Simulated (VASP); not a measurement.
# PtSe$_{2}$ (space group P-3m1): computed properties

The numbers are results of SCAN meta-GGA, VASP's PBE PAW potentials (set 64) (plane waves; VASP 6.6.1), not measurements.

For PtSe2, the space group comes out as P-3m1 (164), the cell comes out as a = b = 3.6996 Å, c = 5.6450 Å, α = β = 90.00°, γ = 120.00° and the volume per atom comes out as 22.30 Å^3/atom. The band gap (over mesh and band path) is 0.60 eV and the smallest direct gap (over mesh and band path) is 1.02 eV. The density is 8.76 g/cm³.

```cif
data_PtSe2
_chemical_formula_sum 'Se2 Pt1'
_space_group_name_H-M_alt 'P-3m1'
_space_group_IT_number 164
_space_group_name_Hall '-P 3 2"'
_cell_length_a 3.69962
_cell_length_b 3.69962
_cell_length_c 5.64504
_cell_angle_alpha 90.000
_cell_angle_beta 90.000
_cell_angle_gamma 120.000
loop_
_atom_site_label
_atom_site_type_symbol
_atom_site_symmetry_multiplicity
_atom_site_Wyckoff_symbol
_atom_site_fract_x
_atom_site_fract_y
_atom_site_fract_z
_atom_site_occupancy
Se1 Se 2 d 0.33333 0.66667 0.22836 1
Pt1 Pt 1 a 0.00000 0.00000 0.00000 1
```

The path is coarsely sampled, so an indirect gap can come out somewhat too large. Unless said otherwise, spin-orbit coupling is left out, though it shifts the bands of the heavy elements here.

The structure comes from a measured PtSe2 entry (P-3m1) of the Crystallography Open Database, whose conditions weren't checked. It was relaxed first, which changed the volume by +11 %. Nearly all of this is the layers moving apart (c grew from 5.03 to 5.65 Å), as SCAN was run without a dispersion correction. The gaps belong to this over-expanded cell: weaker coupling between the layers opens a gap, whereas real bulk PtSe2 is a semimetal. Symmetry was kept, so distortions that lower it aren't found.
